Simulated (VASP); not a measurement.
A cell of GaN (zinc blende) near equilibrium:

```
CELL_PARAMETERS angstrom
      0.00000     2.27507     2.27507
      2.27507     0.00000     2.27507
      2.27507     2.27507     0.00000
ATOMIC_POSITIONS crystal
  Ga 0.00000 0.00000 0.00000
  N  0.25000 0.25000 0.25000
```

Calculation: PBE GGA, VASP's PBE PAW potentials (set 64) (plane waves; VASP).

```json
[
 {"run": "as it is", "ΔE (meV/atom)": "0.0", "σxx": "-0.25", "σyy": "-0.25", "σzz": "-0.25", "largest shear component, with its sign (GPa)": "0.00", "gap (eV)": "1.54"},
 {"run": "after one change", "ΔE (meV/atom)": "10.7", "σxx": "-7.21", "σyy": "-7.21", "σzz": "-4.85", "largest shear component, with its sign (GPa)": "0.00", "gap (eV)": "1.23"}
]
```
Stress is in GPa, positive when the cell is compressed; gaps are those on the k-mesh, and 0.00 means metallic.

Q: Which change was made?
(A) biaxial strain of +2.0 % in the xy plane
(B) uniaxial strain of -1.5 % along x
(C) uniaxial strain of -3.0 % along z
(D) isotropic strain of -3.0 %

A: A, biaxial strain of +2.0 % in the xy plane

The compound is GaN in the zinc blende structure, a metastable form; wurtzite is the usual one.
